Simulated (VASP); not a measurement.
Level: revPBE GGA, VASP's PBE PAW potentials (set 64) (plane waves; VASP 6.6.1).

A VASP calculation is set up with these files.

### KPOINTS
```
Automatic mesh
0
Gamma
6 6 6
0 0 0
```

**INCAR**
```
! general
SYSTEM =SrTiO3
PREC   =Accurate
ENCUT  =520
LREAL  =.FALSE.
LASPH  =.TRUE.

! electronic loop
EDIFF  =1E-7   ! SCF stop (eV)
NELM   =100   ! most electronic steps
ALGO   =Normal
LMAXMIX=4

! smearing
ISMEAR =0
SIGMA  =0.05

! functional
GGA    =RE   ! revPBE

! ions
ISIF   =2

! output
LWAVE  =.FALSE.
LCHARG =.FALSE.
```

**POSCAR**
```
SrTiO3
1
    4.0074476324     0.0000000000     0.0000000000
    0.0000000000     4.0074476324     0.0000000000
    0.0000000000     0.0000000000     4.0074476324
Sr Ti O
1 1 3
Direct
  0.0000000000   0.0000000000   0.0000000000
  0.5000000000   0.5000000000   0.5000000000
  0.5000000000   0.0000000000   0.5000000000
  0.0000000000   0.5000000000   0.5000000000
  0.5000000000   0.5000000000   0.0000000000
```

POTCAR, in this order: Sr_sv Ti_sv O (PBE.64 set). Program: vasp_std.

Task: What will the output report for the number of irreducible k-points (NKPTS), largest plane-wave count, number of space-group operations, FFT grid (NGX, NGY, NGZ)?

Result: 
```yaml
number of irreducible k-points (NKPTS): 20
largest_plane_wave_count: 1755
number_of_space_group_operations: 48
FFT grid (NGX, NGY, NGZ): 30 × 30 × 30
```

The compound is SrTiO3 in the cubic perovskite structure, the ideal cubic form; the compound is cubic at room temperature and distorts only at low temperature. This cell is one point of a volume scan, at 1.03 of the reference volume.
